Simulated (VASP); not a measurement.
Method: modified Becke-Johnson potential (mBJ) with spin-orbit coupling, VASP's PBE PAW potentials (set 64) (plane waves; VASP 6.6.1).

VASP input:

KPOINTS:
```
K-points
0
G
 4 4 4
```

### INCAR
```
SYSTEM = Cd4Te4
PREC = Accurate
ENCUT = 400
EDIFF = 1E-6
NELM = 200
ALGO = Normal
LREAL = .FALSE.
LASPH = .TRUE.
ISMEAR = 0
SIGMA = 0.05
METAGGA = MBJ
LMIXTAU = .TRUE.
LMAXMIX = 4
LWAVE = .FALSE.
LCHARG = .FALSE.
ISIF = 0
LSORBIT = .TRUE.
MAGMOM = 0 0 0 0 0 0 0 0 0 0 0 0 0 0 0 0 0 0 0 0 0 0 0 0
GGA_COMPAT = .FALSE.
```

**POSCAR**
```
Cd4Te4
1
    6.6045357152     0.0000000000     0.0000000000
    0.0000000000     6.6045357152     0.0000000000
    0.0000000000     0.0000000000     6.6045357152
Cd Te
4 4
Direct
  0.0000000000   0.0000000000   0.0000000000
  0.5000000000   0.5000000000   0.0000000000
  0.5000000000   0.0000000000   0.5000000000
  0.0000000000   0.5000000000   0.5000000000
  0.2500000000   0.2500000000   0.2500000000
  0.7500000000   0.7500000000   0.2500000000
  0.7500000000   0.2500000000   0.7500000000
  0.2500000000   0.7500000000   0.7500000000
```

POTCAR, in this order: Cd Te (PBE.64 set). Program: vasp_ncl. Read from the step before: WAVECAR.

What VASP printed:

### OSZICAR
```
       N       E                     dE             d eps       ncg     rms          rms(c)
DAV:   1     0.237087822156E+04    0.23709E+04   -0.32293E+00  1916   0.119E+01    0.486E+00
DAV:   2     0.237067861295E+04   -0.19961E+00   -0.42554E+00  1892   0.115E+01    0.841E+00
DAV:   3     0.237049283355E+04   -0.18578E+00   -0.66915E-02  2090   0.127E+00    0.959E+00
DAV:   4     0.237212519129E+04    0.16324E+01   -0.40274E-01  1900   0.538E+00    0.441E+00
DAV:   5     0.237235897298E+04    0.23378E+00   -0.13150E-01  1892   0.173E+00    0.375E+00
DAV:   6     0.237278735863E+04    0.42839E+00   -0.12277E-01  1908   0.134E+00    0.262E+00
DAV:   7     0.237344833855E+04    0.66098E+00   -0.60133E-02  1908   0.110E+00    0.847E-01
DAV:   8     0.237338972036E+04   -0.58618E-01   -0.36773E-02  1892   0.843E-01    0.864E-01
DAV:   9     0.237354545567E+04    0.15574E+00   -0.54539E-03  1916   0.435E-01    0.217E-01
DAV:  10     0.237352345258E+04   -0.22003E-01   -0.26526E-03  1956   0.305E-01    0.307E-01
DAV:  11     0.237359914979E+04    0.75697E-01   -0.69653E-04  2028   0.171E-01    0.103E-01
DAV:  12     0.237359707216E+04   -0.20776E-02   -0.49543E-04  1934   0.135E-01    0.145E-01
DAV:  13     0.237362239033E+04    0.25318E-01   -0.29748E-04  1922   0.733E-02    0.762E-02
DAV:  14     0.237363826780E+04    0.15877E-01   -0.71442E-05  1976   0.408E-02    0.336E-02
DAV:  15     0.237363862835E+04    0.36055E-03   -0.23023E-05  1978   0.358E-02    0.413E-02
DAV:  16     0.237364750504E+04    0.88767E-02   -0.67936E-06  1976   0.185E-02    0.115E-02
DAV:  17     0.237365044184E+04    0.29368E-02   -0.26918E-06  1524   0.947E-03    0.694E-03
DAV:  18     0.237365074735E+04    0.30551E-03   -0.39222E-07  1072   0.353E-03    0.781E-03
DAV:  19     0.237365281364E+04    0.20663E-02   -0.25323E-07  1122   0.396E-03    0.794E-04
DAV:  20     0.237365344660E+04    0.63296E-03   -0.25771E-07  1048   0.193E-03    0.162E-03
DAV:  21     0.237365364932E+04    0.20272E-03   -0.52794E-08  1054   0.111E-03    0.274E-03
DAV:  22     0.237365357395E+04   -0.75366E-04   -0.13561E-08  1048   0.681E-04    0.225E-03
DAV:  23     0.237365359465E+04    0.20700E-04   -0.16846E-09  1036   0.204E-04    0.238E-03
DAV:  24     0.237365346218E+04   -0.13247E-03   -0.34853E-09  1024   0.396E-04    0.195E-03
DAV:  25     0.237365334448E+04   -0.11770E-03   -0.94414E-10  1006   0.193E-04    0.166E-03
DAV:  26     0.237365328144E+04   -0.63042E-04   -0.99383E-10  1018   0.132E-04    0.160E-03
DAV:  27     0.237365332184E+04    0.40402E-04   -0.37188E-10  1018   0.133E-04    0.170E-03
DAV:  28     0.237365333784E+04    0.15997E-04   -0.18014E-09  1018   0.182E-04    0.143E-03
DAV:  29     0.237365317078E+04   -0.16706E-03   -0.16814E-09  1018   0.333E-04    0.784E-04
DAV:  30     0.237365313405E+04   -0.36732E-04   -0.66789E-10  1018   0.130E-04    0.748E-04
DAV:  31     0.237365311206E+04   -0.21983E-04   -0.11580E-10  1018   0.575E-05    0.670E-04
DAV:  32     0.237365303206E+04   -0.80002E-04   -0.27761E-10  1006   0.137E-04    0.404E-04
DAV:  33     0.237365298211E+04   -0.49953E-04   -0.23729E-10  1000   0.726E-05    0.269E-04
DAV:  34     0.237365294408E+04   -0.38030E-04   -0.11167E-10  1000   0.586E-05    0.149E-04
DAV:  35     0.237365292247E+04   -0.21604E-04   -0.31298E-11  1000   0.324E-05    0.968E-05
DAV:  36     0.237365289805E+04   -0.24421E-04   -0.22925E-11  1000   0.404E-05    0.193E-05
DAV:  37     0.237365289163E+04   -0.64233E-05    0.21572E-11  1000   0.190E-05    0.112E-05
DAV:  38     0.237365288934E+04   -0.22878E-05    0.38125E-11  1000   0.760E-06    0.396E-06
DAV:  39     0.237365289126E+04    0.19172E-05    0.32194E-11  1000   0.759E-06    0.104E-05
DAV:  40     0.237365289086E+04   -0.39402E-06    0.39523E-11   994   0.506E-06
   1 F= 0.23736529E+04 E0= 0.23736529E+04  d E =-.209691E-11  mag=     0.0000    -0.0000    -0.0000
```

File OUTCAR:
```
------------------------ aborting loop because EDIFF is reached ----------------------------------------
  volume of cell :      288.09
      direct lattice vectors                 reciprocal lattice vectors
     6.604535715  0.000000000  0.000000000     0.151411097  0.000000000  0.000000000
     0.000000000  6.604535715  0.000000000     0.000000000  0.151411097  0.000000000
     0.000000000  0.000000000  6.604535715     0.000000000  0.000000000  0.151411097
  FREE ENERGIE OF THE ION-ELECTRON SYSTEM (eV)
  ---------------------------------------------------
  free  energy   TOTEN  =      2373.6528908643 eV

  energy  without entropy=     2373.6528908643  energy(sigma->0) =     2373.65289086

     CMBJ =    1.0000

     CMBJA=   -0.0120

     CMBJB=    1.0230

     CMBJE=    0.5000

    CMBJ =    1.2414

 Ion:    1  E_soc:     -0.0539206

 Ion:    2  E_soc:     -0.0539206

 Ion:    3  E_soc:     -0.0539206

 Ion:    4  E_soc:     -0.0539206

 Ion:    5  E_soc:     -0.1831019

 Ion:    6  E_soc:     -0.1831019

 Ion:    7  E_soc:     -0.1831019

 Ion:    8  E_soc:     -0.1831019
```
(Selected blocks of OUTCAR.)

### OUTCAR
```
 val. band max:        2.1893417245   @ k =   0.0000   0.0000   0.0000

 cond. band min:       3.5949422944   @ k =   0.0000   0.0000   0.0000


 Fermi energy:         2.4121459080

 k-point     1 :       0.0000    0.0000    0.0000
  band No.  band energies     occupation
      1      -8.6492      1.00000
      2      -8.6492      1.00000
      3      -8.3009      1.00000
      4      -8.3009      1.00000
      5      -8.3009      1.00000
      6      -8.3009      1.00000
      7      -8.3009      1.00000
      8      -8.3009      1.00000
      9      -6.5614      1.00000
     10      -6.5614      1.00000
     11      -6.5614      1.00000
     12      -6.5614      1.00000
     13      -6.5045      1.00000
     14      -6.5045      1.00000
     15      -6.5045      1.00000
     16      -6.5045      1.00000
     17      -6.5045      1.00000
     18      -6.5045      1.00000
     19      -6.2924      1.00000
     20      -6.2924      1.00000
     21      -6.2924      1.00000
     22      -6.2924      1.00000
     23      -6.2924      1.00000
     24      -6.2924      1.00000
     25      -5.9768      1.00000
     26      -5.9768      1.00000
     27      -5.8094      1.00000
     28      -5.8094      1.00000
     29      -5.8094      1.00000
     30      -5.8094      1.00000
     31      -5.8094      1.00000
     32      -5.8094      1.00000
     33      -5.7947      1.00000
     34      -5.7947      1.00000
     35      -5.7947      1.00000
     36      -5.7947      1.00000
     37      -5.7718      1.00000
     38      -5.7718      1.00000
     39      -5.7718      1.00000
     40      -5.7718      1.00000
     41      -5.7718      1.00000
     42      -5.7718      1.00000
     43      -5.3909      1.00000
     44      -5.3909      1.00000
     45      -5.3909      1.00000
     46      -5.3909      1.00000
     47      -5.3909      1.00000
     48      -5.3909      1.00000
     49      -1.7149      1.00000
     50      -1.7149      1.00000
     51      -1.7149      1.00000
...
```

mBJ is a potential without an energy functional, so only the levels count.

The cell is a supercell. The cell's shape comes from a PBE relaxation.
